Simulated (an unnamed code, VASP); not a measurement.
## Cross-check of Mo2CO2 between VASP and the unnamed code

Wanted: the spread between two codes on one cell, functional and k mesh. The cell is taken from a series of runs on this material, whose earlier steps may have relaxed, scaled, displaced or heated it; both programs get it as it stands.

Program: the unnamed code. Level of theory: plane waves, with VASP 6.6.1 beside it; PBE. Results are calculated unless marked as measured.

## (1) Set-up

The cell holds 5 atoms: 1 C, 2 Mo and 2 O. Its edges and angles: a = 3.093 Å, b = 3.093 Å, c = 32.600 Å, α = 90.0°, β = 90.0°, γ = 120.0°. Vacuum lies along c.

Structure file:

```cif
data_structure
_symmetry_space_group_name_H-M 'P 1'
_symmetry_Int_Tables_number 1
_cell_length_a 3.0934
_cell_length_b 3.0934
_cell_length_c 32.6000
_cell_angle_alpha 90.000
_cell_angle_beta 90.000
_cell_angle_gamma 120.000
_cell_volume 270.16
loop_
_atom_site_label
_atom_site_type_symbol
_atom_site_fract_x
_atom_site_fract_y
_atom_site_fract_z
_atom_site_occupancy
C1 C 0.00000 0.00000 0.30675 1
Mo2 Mo 0.33333 0.66667 0.34099 1
Mo3 Mo 0.66667 0.33333 0.27250 1
O4 O 0.66667 0.33333 0.37528 1
O5 O 0.33333 0.66667 0.23822 1
```

## (2) VASP: zone-centre phonons, PBE

Second derivatives magnify differences that forces hide, and they need a tight electronic threshold.

Lines of VASP's logs that name or quote its potential files are left out.

INCAR

```
SYSTEM = Mo2CO2
PREC = Accurate
ENCUT = 600
EDIFF = 1E-08
NELM = 120
ISMEAR = 1
SIGMA = 0.2
LREAL = .FALSE.
ALGO = Normal
GGA = PE
NBANDS = 28
LASPH = .TRUE.
LORBIT = 11
LWAVE = .FALSE.
LCHARG = .FALSE.
ISIF = 2
IBRION = 8
GGA_COMPAT = .FALSE.
NELMDL = -8
KPAR = 2
```

POSCAR

```
Mo2CO2
1.0
    3.0933938177      0.0000000000      0.0000000000
   -1.5466969089      2.6789576300      0.0000000000
    0.0000000000      0.0000000000     32.6000000000
C Mo O
1 2 2
Direct
    0.0000000000      0.0000000000      0.3067484663
    0.3333333333      0.6666666667      0.3409941963
    0.6666666667      0.3333333333      0.2725027363
    0.6666666667      0.3333333333      0.3752807339
    0.3333333333      0.6666666667      0.2382161987
```

KPOINTS

```
Automatic mesh
0
Gamma
18 18 1
0 0 0
```

The projector-augmented-wave data sets are C, Mo_sv and O (PBE family, release 64).

On the command line:

```
mpirun -np 2 vasp_std
```

Numbers of over 12 decimals in the logs are rounded to 6 here.

Log:

```text
[banner, memory and clock lines left out]
running    2 mpi-ranks, on    1 nodes
 distrk:  each k-point on    1 cores,    2 groups
 distr:  one band on    1 cores,    1 groups

 POSCAR found type information on POSCAR C MoO
 POSCAR found :  3 types and       5 ions
 LDA part: xc-table for (Slater+PW92), standard interpolation
 POSCAR, INCAR and KPOINTS ok, starting setup
 FFT: planning ... GRIDC
 FFT: planning ... GRID_SOFT
 FFT: planning ... GRID
 WAVECAR not read
 entering main loop
       N       E                     dE             d eps       ncg     rms          rms(c)
DAV:   1     0.448584110691E+03    0.44858E+03   -0.25327E+04  2648   0.143E+03
DAV:   2    -0.152760837836E+02   -0.46386E+03   -0.45533E+03  2656   0.360E+02
DAV:   3    -0.543490372987E+02   -0.39073E+02   -0.38226E+02  2444   0.100E+02
DAV:   4    -0.555922939016E+02   -0.12433E+01   -0.12210E+01  2780   0.172E+01
DAV:   5    -0.556166918631E+02   -0.24398E-01   -0.24175E-01  2588   0.206E+00
DAV:   6    -0.556173436019E+02   -0.65174E-03   -0.65129E-03  2724   0.321E-01
DAV:   7    -0.556173663040E+02   -0.22702E-04   -0.22699E-04  2604   0.517E-02
DAV:   8    -0.556173673371E+02   -0.10330E-05   -0.10328E-05  2724   0.106E-02    0.483E+01
DAV:   9    -0.467914446123E+02    0.88259E+01   -0.68967E+01  2092   0.501E+01    0.117E+01
DAV:  10    -0.465249452320E+02    0.26650E+00   -0.20234E+01  2136   0.271E+01    0.115E+01
DAV:  11    -0.455375830967E+02    0.98736E+00   -0.35510E+00  2356   0.142E+01    0.266E+00
DAV:  12    -0.455721105223E+02   -0.34527E-01   -0.42664E-01  2476   0.358E+00    0.115E+00
DAV:  13    -0.455553943695E+02    0.16716E-01   -0.64948E-02  2360   0.155E+00    0.313E-01
DAV:  14    -0.455563184915E+02   -0.92412E-03   -0.10399E-02  2552   0.615E-01    0.166E-01
[...]
DAV:  25    -0.455563530834E+02   -0.10962E-05   -0.25856E-08  1776   0.682E-04    0.183E-04
DAV:  26    -0.455563534435E+02   -0.36012E-06   -0.46436E-09  1524   0.416E-04    0.822E-05
DAV:  27    -0.455563538648E+02   -0.42134E-06   -0.92619E-09  1592   0.250E-04    0.324E-05
DAV:  28    -0.455563539889E+02   -0.12411E-06   -0.12051E-10  1420   0.151E-04    0.463E-05
DAV:  29    -0.455563540584E+02   -0.69498E-07    0.10704E-09  1292   0.128E-04    0.151E-05
DAV:  30    -0.455563540685E+02   -0.10104E-07    0.13300E-09  1156   0.577E-05    0.184E-05
DAV:  31    -0.455563540856E+02   -0.17060E-07    0.14226E-09  1132   0.479E-05    0.434E-06
DAV:  32    -0.455563540911E+02   -0.54761E-08    0.14835E-09  1108   0.282E-05
   1 F= -.45556354E+02 E0= -.45557987E+02  d E =0.489738E-02
 Linear response reoptimize wavefunctions to high precision
DAV:   1    -0.455563540942E+02   -0.30923E-08    0.14869E-09  1116   0.148E-05
DAV:   2    -0.455563540941E+02    0.36380E-10    0.15021E-09  1100   0.522E-06
DAV:   3    -0.455563540942E+02   -0.80036E-10    0.14983E-09  1096   0.239E-06
 Linear response DOF=           6
 Linear response progress:
  Degree of freedom:   1/  6
       N       E                     dE             d eps       ncg     rms          rms(c)
RMM:   1    -0.133918489914E+00   -0.13392E+00   -0.26785E-02 11656   0.166E+00
RMM:   2    -0.120483065961E+00    0.13435E-01   -0.12476E-02  8101   0.411E-01    0.279E-01
RMM:   3    -0.120901537041E+00   -0.41847E-03   -0.19090E-03  8016   0.177E-01    0.150E-01
RMM:   4    -0.122020733289E+00   -0.11192E-02   -0.10676E-03  8197   0.144E-01    0.199E-02
RMM:   5    -0.121856645477E+00    0.16409E-03   -0.83451E-05  8616   0.409E-02    0.716E-03
RMM:   6    -0.121878914995E+00   -0.22270E-04   -0.78040E-06  9358   0.104E-02    0.267E-03
RMM:   7    -0.121880119246E+00   -0.12043E-05   -0.58384E-07  8926   0.316E-03    0.760E-04
RMM:   8    -0.121883315921E+00   -0.31967E-05   -0.34944E-07  9240   0.121E-03    0.240E-04
RMM:   9    -0.121886422464E+00   -0.31065E-05   -0.22036E-08  9589   0.465E-04    0.116E-04
RMM:  10    -0.121886950033E+00   -0.52757E-06    0.20447E-08  9380   0.158E-04    0.256E-05
RMM:  11    -0.121887128247E+00   -0.17821E-06   -0.15741E-08  9590   0.546E-05    0.861E-06
[...]
RMM:  14    -0.143539803278E+00   -0.53995E-07    0.71858E-09  3815   0.184E-04    0.166E-05
RMM:  15    -0.143539765744E+00    0.37534E-07    0.21235E-08  3598   0.125E-04    0.690E-06
RMM:  16    -0.143539776733E+00   -0.10989E-07    0.28571E-08  3431   0.643E-05    0.499E-06
RMM:  17    -0.143539795381E+00   -0.18648E-07    0.22412E-09  3246   0.348E-05    0.258E-06
RMM:  18    -0.143539779382E+00    0.15999E-07    0.47045E-09  3369   0.110E-05    0.113E-06
RMM:  19    -0.143539783086E+00   -0.37038E-08   -0.11915E-09  3028   0.770E-06    0.635E-07
 first order change of Fermi-energy   0.51935E-05
 force on displaced ion       1 direction 3 :   0.000  -0.000 -15.988
 Linear response progress:
  Degree of freedom:   3/  6
       N       E                     dE             d eps       ncg     rms          rms(c)
RMM:   1    -0.779532014851E+00   -0.77953E+00    0.32266E+00  9828   0.181E+01
RMM:   2    -0.566532077703E+00    0.21300E+00   -0.28525E-01 13630   0.348E+00    0.159E-01
RMM:   3    -0.565285846918E+00    0.12462E-02   -0.77625E-03 18428   0.478E-01    0.779E-02
RMM:   4    -0.564088607607E+00    0.11972E-02   -0.97323E-04 20040   0.174E-01    0.353E-02
[...]
force on displaced ion       2 direction 1 : -11.028  -0.006  -0.002
 Linear response progress:
  Degree of freedom:   4/  6
       N       E                     dE             d eps       ncg     rms          rms(c)
RMM:   1    -0.996025805456E+00   -0.99603E+00    0.33456E+00  2234   0.182E+01
RMM:   2    -0.782990634315E+00    0.21304E+00   -0.29324E-01  3069   0.346E+00    0.180E-01
RMM:   3    -0.782174307309E+00    0.81633E-03   -0.12693E-02  4123   0.554E-01    0.225E-01
RMM:   4    -0.781317260391E+00    0.85705E-03   -0.11001E-03  3825   0.193E-01    0.114E-01
RMM:   5    -0.780505441747E+00    0.81182E-03   -0.60573E-04  3539   0.151E-01    0.774E-02
RMM:   6    -0.780312348296E+00    0.19309E-03   -0.48069E-04  3801   0.762E-02    0.338E-02
RMM:   7    -0.780253135716E+00    0.59213E-04    0.53732E-07  4314   0.406E-02    0.112E-02
RMM:   8    -0.780278301525E+00   -0.25166E-04   -0.21812E-05  4023   0.128E-02    0.447E-03
RMM:   9    -0.780311700828E+00   -0.33399E-04   -0.14096E-05  3731   0.692E-03    0.214E-03
RMM:  10    -0.780323149294E+00   -0.11448E-04   -0.49089E-06  3883   0.318E-03    0.150E-03
RMM:  11    -0.780335945208E+00   -0.12796E-04   -0.74477E-06  3806   0.315E-03    0.856E-04
RMM:  12    -0.780335357833E+00    0.58738E-06   -0.11568E-06  3760   0.157E-03    0.529E-04
RMM:  13    -0.780342386987E+00   -0.70292E-05   -0.25503E-06  3782   0.271E-03    0.443E-04
RMM:  14    -0.780342440744E+00   -0.53756E-07   -0.25535E-06  4032   0.680E-04    0.223E-04
RMM:  15    -0.780343169753E+00   -0.72901E-06   -0.10363E-06  4112   0.682E-04    0.119E-04
RMM:  16    -0.780343519279E+00   -0.34953E-06   -0.86849E-07  3851   0.403E-04    0.937E-05
RMM:  17    -0.780344006115E+00   -0.48684E-06   -0.20464E-07  3848   0.308E-04    0.251E-05
RMM:  18    -0.780344204385E+00   -0.19827E-06   -0.30476E-07  3829   0.135E-04    0.237E-05
RMM:  19    -0.780344311237E+00   -0.10685E-06   -0.23647E-07  3817   0.921E-05    0.698E-06
RMM:  20    -0.780344269536E+00    0.41701E-07   -0.11591E-07  3776   0.109E-04    0.579E-06
RMM:  21    -0.780344289332E+00   -0.19796E-07   -0.10626E-07  3656   0.456E-05    0.300E-06
RMM:  22    -0.780344310030E+00   -0.20699E-07   -0.72106E-08  3570   0.376E-05    0.171E-06
RMM:  23    -0.780344321666E+00   -0.11636E-07   -0.29727E-08  3365   0.215E-05    0.105E-06
RMM:  24    -0.780344318686E+00    0.29804E-08   -0.50160E-08  3639   0.106E-05    0.791E-07
 first order change of Fermi-energy   0.42022E+01
 force on displaced ion       2 direction 3 :   0.000  -0.000 -26.984
 Linear response progress:
  Degree of freedom:   5/  6
       N       E                     dE             d eps       ncg     rms          rms(c)
RMM:   1    -0.371865131298E+00   -0.37187E+00    0.20266E-01 20425   0.297E+00
RMM:   2    -0.355305757666E+00    0.16559E-01   -0.28238E-02 14646   0.745E-01    0.211E-01
RMM:   3    -0.357009615545E+00   -0.17039E-02   -0.44272E-03 15215   0.198E-01    0.120E-01
RMM:   4    -0.358544456791E+00   -0.15348E-02   -0.52348E-04 14332   0.109E-01    0.279E-02
RMM:   5    -0.358737086555E+00   -0.19263E-03   -0.11420E-04 14752   0.444E-02    0.537E-02
RMM:   6    -0.358680898401E+00    0.56188E-04   -0.30875E-05 13858   0.289E-02    0.790E-03
RMM:   7    -0.358632080793E+00    0.48818E-04   -0.46857E-06 16171   0.105E-02    0.243E-03
RMM:   8    -0.358631865475E+00    0.21532E-06   -0.55530E-07 15864   0.257E-03    0.134E-03
RMM:   9    -0.358637586803E+00   -0.57213E-05   -0.40182E-09 16426   0.131E-03    0.751E-04
RMM:  10    -0.358641372488E+00   -0.37857E-05   -0.45026E-08 16754   0.696E-04    0.109E-04
RMM:  11    -0.358642460714E+00   -0.10882E-05   -0.55181E-09 17070   0.206E-04    0.517E-05
RMM:  12    -0.358642667399E+00   -0.20669E-06    0.30215E-08 16230   0.837E-05    0.230E-05
RMM:  13    -0.358642706567E+00   -0.39168E-07   -0.37094E-09 17167   0.325E-05    0.946E-06
RMM:  14    -0.358642716683E+00   -0.10116E-07    0.21179E-09 17558   0.134E-05    0.332E-06
RMM:  15    -0.358642719533E+00   -0.28508E-08   -0.17075E-09 15949   0.770E-06    0.121E-06
 first order change of Fermi-energy   0.95940E-04
 force on displaced ion       4 direction 1 :  -5.822  -0.003   0.013
 Linear response progress:
  Degree of freedom:   6/  6
       N       E                     dE             d eps       ncg     rms          rms(c)
RMM:   1    -0.416893278388E+00   -0.41689E+00    0.20001E-01  4342   0.293E+00
RMM:   2    -0.399460301579E+00    0.17433E-01   -0.24808E-02  3233   0.723E-01    0.454E-01
RMM:   3    -0.400825102090E+00   -0.13648E-02   -0.60029E-03  3261   0.267E-01    0.272E-01
RMM:   4    -0.405143299435E+00   -0.43182E-02   -0.43870E-03  3463   0.325E-01    0.450E-01
RMM:   5    -0.401636850689E+00    0.35064E-02   -0.20837E-03  3332   0.220E-01    0.147E-01
RMM:   6    -0.401661141887E+00   -0.24291E-04   -0.58200E-04  2971   0.103E-01    0.230E-02
RMM:   7    -0.401343339448E+00    0.31780E-03   -0.76150E-05  3458   0.378E-02    0.122E-02
RMM:   8    -0.401267599611E+00    0.75740E-04   -0.16027E-07  3603   0.120E-02    0.439E-03
RMM:   9    -0.401224260874E+00    0.43339E-04    0.79920E-07  3494   0.577E-03    0.178E-03
RMM:  10    -0.401192193923E+00    0.32067E-04    0.16881E-06  3143   0.348E-03    0.116E-03
RMM:  11    -0.401179170286E+00    0.13024E-04   -0.46264E-07  3274   0.210E-03    0.676E-04
RMM:  12    -0.401157918775E+00    0.21252E-04   -0.99269E-07  3396   0.222E-03    0.495E-04
RMM:  13    -0.401147230069E+00    0.10689E-04   -0.16954E-08  3451   0.125E-03    0.300E-04
RMM:  14    -0.401143557875E+00    0.36722E-05   -0.31016E-07  3610   0.956E-04    0.281E-04
[...]
RMM:  19    -0.401139251975E+00    0.14230E-06   -0.16928E-07  3499   0.108E-04    0.106E-05
RMM:  20    -0.401139208885E+00    0.43090E-07   -0.17074E-07  3432   0.698E-05    0.853E-06
RMM:  21    -0.401139224429E+00   -0.15544E-07   -0.15690E-07  3410   0.587E-05    0.229E-06
RMM:  22    -0.401139219889E+00    0.45399E-08   -0.16629E-07  3070   0.303E-05    0.160E-06
RMM:  23    -0.401139222504E+00   -0.26148E-08   -0.16763E-07  3085   0.147E-05    0.841E-07
RMM:  24    -0.401139220586E+00    0.19184E-08   -0.16288E-07  3027   0.104E-05    0.422E-07
RMM:  25    -0.401139219121E+00    0.14644E-08   -0.15861E-07  2931   0.596E-06    0.242E-07
RMM:  26    -0.401139219975E+00   -0.85374E-09   -0.16167E-07  2814   0.484E-06    0.979E-08
 first order change of Fermi-energy  -0.20442E+01
 force on displaced ion       4 direction 3 :   0.000  -0.000 -14.681
 Linear response finished
```

(Part 1 of 2 ends here.)

[Lines on the potential files, build, host, timing and source positions are cut from VASP's logs without a mark.]

[Logs are printed without paths, hosts, clocks, repeated set-up lines and the standing remarks that a program may print on its own settings, such as how far it seeks lower states.]

[Hosts, paths, dates, database ids (printed as entryN), source tags and the programs' standing remarks are cut or masked in the printed files.]

[VASP runs that did not converge can be left out without a line of their own.]
